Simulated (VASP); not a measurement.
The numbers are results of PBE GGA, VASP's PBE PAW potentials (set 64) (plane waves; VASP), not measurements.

A VASP calculation is set up with these files.

File KPOINTS:
```
kpoints
0
Gamma
  10 10 10
```

### POSCAR
```
GaN
1
    0.0000000000     2.2750713725     2.2750713725
    2.2750713725     0.0000000000     2.2750713725
    2.2750713725     2.2750713725     0.0000000000
Ga N
1 1
Direct
  0.0000000000   0.0000000000   0.0000000000
  0.2500000000   0.2500000000   0.2500000000
```

INCAR:
```
LREAL  =  F   # projection in real space or not
ENCUT  =  520
SIGMA  =  0.01
GGA  =  PE   # PBE
SYSTEM  =  GaN
ISMEAR  =  0
LWAVE  =  F
LCHARG  =  F
PREC  =  Accurate
EDIFF  =  1E-8
NELM  =  100   # most electronic steps
LEPSILON  =  T
LASPH  =  T
LMAXMIX  =  4   # l cut-off of mixed one-centre charges
ALGO  =  Normal
```

POTCAR, in this order: Ga_d N (PBE.64 set). Program: vasp_std.

The resulting files:

File OUTCAR:
```


 HEAD OF MICROSCOPIC STATIC DIELECTRIC TENSOR (INDEPENDENT PARTICLE, excluding Hartree and local field effects)
 ------------------------------------------------------
           6.386585     0.000000    -0.000000
          -0.000000     6.386585     0.000000
          -0.000000    -0.000000     6.386585
 ------------------------------------------------------

 MACROSCOPIC STATIC DIELECTRIC TENSOR (including local field effects in DFT)
 ------------------------------------------------------
           6.251783     0.000000    -0.000000
          -0.000000     6.251783     0.000000
           0.000000    -0.000000     6.251783
 ------------------------------------------------------

 PIEZOELECTRIC TENSOR (including local field effects)  for field in x, y, z        (e  Angst)
          XX          YY          ZZ          XY          YZ          ZX
  --------------------------------------------------------------------------------
  x     0.00000    -0.00000    -0.00000     0.00000    -1.52327     0.00000
  y    -0.00000    -0.00000    -0.00000     0.00000     0.00000    -1.52327
  z     0.00000     0.00000     0.00000    -1.52327     0.00000     0.00000

 PIEZOELECTRIC TENSOR (including local field effects)  for field in x, y, z        (C/m^2)
          XX          YY          ZZ          XY          YZ          ZX
  --------------------------------------------------------------------------------
  x     0.00000    -0.00000    -0.00000     0.00000    -1.03627     0.00000
  y    -0.00000    -0.00000    -0.00000     0.00000     0.00000    -1.03627
  z     0.00000     0.00000     0.00000    -1.03627     0.00000     0.00000

 BORN EFFECTIVE CHARGES (including local field effects) (in |e|, cummulative output)
 ---------------------------------------------------------------------------------
 ion    1
    1     2.68397     0.00000     0.00000
    2     0.00000     2.68397     0.00000
    3    -0.00000     0.00000     2.68397
 ion    2
    1    -2.68397    -0.00000    -0.00000
    2    -0.00000    -2.68397    -0.00000
    3     0.00000    -0.00000    -2.68397
```
(Selected blocks of OUTCAR.)

### OUTCAR
```
 val. band max:        4.9752001900   @ k =   0.0000   0.0000   0.0000

 cond. band min:       6.5152833026   @ k =   0.0000   0.0000   0.0000


 Fermi energy:         5.0484833810

 k-point     1 :       0.0000    0.0000    0.0000
  band No.  band energies     occupation
      1     -10.7183      2.00000
      2      -8.4465      2.00000
      3      -8.4465      2.00000
      4      -8.4465      2.00000
      5      -8.1547      2.00000
      6      -8.1547      2.00000
      7       4.9752      2.00000
      8       4.9752      2.00000
      9       4.9752      2.00000
     10       6.5153      0.00000
     11      15.0983      0.00000
     12      15.0983      0.00000
     13      15.0983      0.00000

 k-point     2 :       0.1000    0.0000    0.0000
  band No.  band energies     occupation
      1     -10.6151      2.00000
      2      -8.4340      2.00000
      3      -8.4340      2.00000
      4      -8.4053      2.00000
      5      -8.1558      2.00000
      6      -8.1558      2.00000
      7       3.8641      2.00000
      8       4.8725      2.00000
      9       4.8725      2.00000
     10       7.3959      0.00000
     11      14.6028      0.00000
     12      15.2562      0.00000
     13      15.2562      0.00000

 k-point     3 :       0.2000    0.0000    0.0000
  band No.  band energies     occupation
      1     -10.3593      2.00000
      2      -8.4050      2.00000
      3      -8.4050      2.00000
      4      -8.2360      2.00000
      5      -8.1546      2.00000
      6      -8.1546      2.00000
      7       2.0925      2.00000
      8       4.6199      2.00000
      9       4.6199      2.00000
     10       8.4671      0.00000
     11      13.8333      0.00000
     12      15.5152      0.00000
     13      15.5153      0.00000

 k-point     4 :       0.3000    0.0000    0.0000
  band No.  band energies     occupation
      1     -10.0971      2.00000
      2      -8.3793      2.00000
      3      -8.3793      2.00000
...
```

The dielectric response may not be converged in the k-mesh; for small gaps it tends to come out too large.

The compound is GaN in the zinc blende structure, a metastable form; wurtzite is the usual one. It was relaxed first.
